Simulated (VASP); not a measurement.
Level of theory: PBE GGA, VASP's PBE PAW potentials (set 64) (plane waves; VASP).

VASP ran on this input.

**INCAR**
```
SYSTEM = MnAs
PREC = Single; ENCUT = 400; LREAL = F
LASPH = T
EDIFF = 1E-6; NELM = 100; ALGO = Normal
LMAXMIX = 4
ISMEAR = 1; SIGMA = 0.1
GGA = PE
MAGMOM = 2*3.6 2*0.0
ISPIN = 2
ISIF = 2
LWAVE = F; LCHARG = F; LORBIT = 10
```

KPOINTS:
```
Automatic mesh
0
G
9 9 5
0 0 0
```

**POSCAR**
```
MnAs
1
    1.9072440000    -3.1406900000     0.0000000000
    1.9072440000     3.1406900000     0.0000000000
    0.0000000000     0.0000000000     5.7573900000
Mn As
2 2
Direct
  0.0000000000   0.0000000000   0.5000000000
  0.0000000000   0.0000000000   0.0000000000
  0.3333330000   0.6666670000   0.2500000000
  0.6932610000   0.3599270000   0.7500000000
```

POTCAR, in this order: Mn_pv As (PBE.64 set). Program: vasp_std.

The resulting files:

**OSZICAR**
```
       N       E                     dE             d eps       ncg     rms          rms(c)
DAV:   1     0.290461463792E+03    0.29046E+03   -0.17417E+04 14448   0.122E+03
DAV:   2    -0.130987260177E+02   -0.30356E+03   -0.29140E+03 13004   0.365E+02
DAV:   3    -0.304716290911E+02   -0.17373E+02   -0.16895E+02 14730   0.933E+01
DAV:   4    -0.308590623169E+02   -0.38743E+00   -0.38531E+00 14086   0.132E+01
DAV:   5    -0.308640131031E+02   -0.49508E-02   -0.49476E-02 14414   0.177E+00    0.170E+01
DAV:   6    -0.317945876840E+02   -0.93057E+00   -0.36955E+01 13438   0.616E+01    0.222E+01
DAV:   7    -0.280020991216E+02    0.37925E+01   -0.15642E+01 13268   0.437E+01    0.559E+00
DAV:   8    -0.281353218674E+02   -0.13322E+00   -0.10388E+00 13560   0.571E+00    0.307E+00
DAV:   9    -0.281255336890E+02    0.97882E-02   -0.19391E-01 13834   0.375E+00    0.140E+00
DAV:  10    -0.281298836291E+02   -0.43499E-02   -0.26620E-02 13442   0.111E+00    0.800E-01
DAV:  11    -0.281327232422E+02   -0.28396E-02   -0.90489E-03 14128   0.832E-01    0.220E-01
DAV:  12    -0.281329845000E+02   -0.26126E-03   -0.10955E-03 15170   0.248E-01    0.605E-02
DAV:  13    -0.281329821961E+02    0.23039E-05   -0.10119E-04 14158   0.725E-02    0.329E-02
DAV:  14    -0.281329921863E+02   -0.99903E-05   -0.28950E-05 13892   0.447E-02    0.918E-03
DAV:  15    -0.281329918887E+02    0.29765E-06   -0.22930E-06 11710   0.909E-03
   1 F= -.28132992E+02 E0= -.28133332E+02  d E =0.102083E-02  mag=     6.3426
```

OUTCAR:
```
------------------------ aborting loop because EDIFF is reached ----------------------------------------
  FORCE on cell =-STRESS in cart. coord.  units (eV):
  Direction    XX          YY          ZZ          XY          YZ          ZX
  --------------------------------------------------------------------------------------
  Total       -2.4913156     -0.7188923     -2.8582990      0.3417827      0.0000000      0.0000000
  in kB      -57.8698490    -16.6988829    -66.3943709      7.9391450      0.0000000      0.0000000
  external PRESSURE =     -46.9877009 kB  Pullay stress =       0.0000000 kB
  volume of cell :       68.97
      direct lattice vectors                 reciprocal lattice vectors
     1.907244000 -3.140690000  0.000000000     0.262158381 -0.159200685  0.000000000
     1.907244000  3.140690000  0.000000000     0.262158381  0.159200685  0.000000000
     0.000000000  0.000000000  5.757390000     0.000000000  0.000000000  0.173689814
 POSITION                                       TOTAL-FORCE (eV/Angst)
 -----------------------------------------------------------------------------------
      0.00000      0.00000      2.87870         0.248045      0.029068     -0.036601
      0.00000      0.00000      0.00000         0.248045      0.029068      0.036601
      1.90724      1.04690      1.43935         0.053548     -0.215530      0.000000
      2.00869     -1.04690      4.31804        -0.549638      0.157394      0.000000
 -----------------------------------------------------------------------------------
    total drift:                                0.002178      0.000162     -0.000001
  FREE ENERGIE OF THE ION-ELECTRON SYSTEM (eV)
  ---------------------------------------------------
  free  energy   TOTEN  =       -28.1329918887 eV

  energy  without entropy=      -28.1340127230  energy(sigma->0) =      -28.13333217

 total charge

# of ion       s       p       d       tot
------------------------------------------
    1        0.276   6.232   5.047  11.556
    2        0.276   6.232   5.047  11.556
    3        1.230   1.502   0.047   2.778
    4        1.230   1.503   0.047   2.781
--------------------------------------------------
tot          3.012  15.470  10.189  28.671

 magnetization (x)

# of ion       s       p       d       tot
------------------------------------------
    1        0.037   0.023   3.181   3.241
    2        0.037   0.023   3.181   3.241
    3        0.012  -0.150   0.007  -0.131
    4        0.012  -0.150   0.008  -0.131
--------------------------------------------------
tot          0.097  -0.253   6.376   6.220
```
(Selected blocks of OUTCAR.)

The moments were started parallel, and other spin orders were not tried in this run.

The compound is MnAs in the NiAs type structure. The cell was not relaxed at this level, atoms are displaced from their ideal sites. The run is one of a series of settings (PREC = Single against the base run), some of them coarse on purpose.
